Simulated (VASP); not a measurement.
VASP runs on MgTl (space group Pm-3m) share one base input (PBEsol GGA, plane waves, VASP's PBE PAW potentials (set 64)) and change the settings named in each case.

POSCAR:
```
MgTl
3.63780
  1.0000000000   0.0000000000   0.0000000000
  0.0000000000   1.0000000000   0.0000000000
  0.0000000000   0.0000000000   1.0000000000
Mg Tl
1 1
Direct
  0.0000000000   0.0000000000   0.0000000000
  0.5000000000   0.5000000000   0.5000000000
```

INCAR:
```
SYSTEM = MgTl
PREC = Accurate
ENCUT = 300
EDIFF = 1E-6
NELM = 100
ALGO = Normal
LREAL = .FALSE.
LASPH = .TRUE.
ISMEAR = 0
SIGMA = 0.272
GGA = PS
LMAXMIX = 4
LWAVE = .FALSE.
LCHARG = .FALSE.
ISIF = 2
```

**KPOINTS**
```
Automatic mesh
0
Gamma
7 7 7
0 0 0
```

POTCAR, in this order: Mg Tl_d (PBE.64 set). Program: vasp_std.

| change | E(σ→0) (eV/atom) | pressure (GPa) | −TS (eV) |
|---|---|---|---|
| base run | -2.2624 | -1.39 | -0.0290 |
| GGA removed, POTCAR Mg Tl_d (LDA.64 set) | -2.5182 | ___ | ___ |
| GGA_COMPAT = .FALSE., LNONCOLLINEAR = .TRUE., LSORBIT = .TRUE., MAGMOM = 0.0 0.0 0.0 0.0 0.0 0.0, program vasp_ncl | -2.4272 | ___ | ___ |
| KPOINTS 3×3×3 Γ-centred mesh | -2.2142 | 2.74 | -0.0635 |

Question: What belongs in the gaps?

Answer: 
- GGA removed, POTCAR Mg Tl_d (LDA.64 set), pressure (GPa): -3.24
- GGA removed, POTCAR Mg Tl_d (LDA.64 set), −TS (eV): -0.0315
- GGA_COMPAT = .FALSE., LNONCOLLINEAR = .TRUE., LSORBIT = .TRUE., MAGMOM = 0.0 0.0 0.0 0.0 0.0 0.0, program vasp_ncl, pressure (GPa): -1.51
- GGA_COMPAT = .FALSE., LNONCOLLINEAR = .TRUE., LSORBIT = .TRUE., MAGMOM = 0.0 0.0 0.0 0.0 0.0 0.0, program vasp_ncl, −TS (eV): -0.0374

Energies of different potentials or functionals have different zeros.  Unless said otherwise, spin-orbit coupling is left out, though it shifts the bands of the heavy elements here. At 300 eV the pressure can carry a Pulay error.

Left out are runs that ran out of time, are held back, or changed the cell or the kind of run, fixed moments of cells without a moment, rows past the twelfth, gaps on odd meshes, pressures of charged cells and columns that move by less than the noise.

The structure comes from a computed database's MgTl entry (Pm-3m); how it stands against other phases isn't given here. The cell was not relaxed at this level.
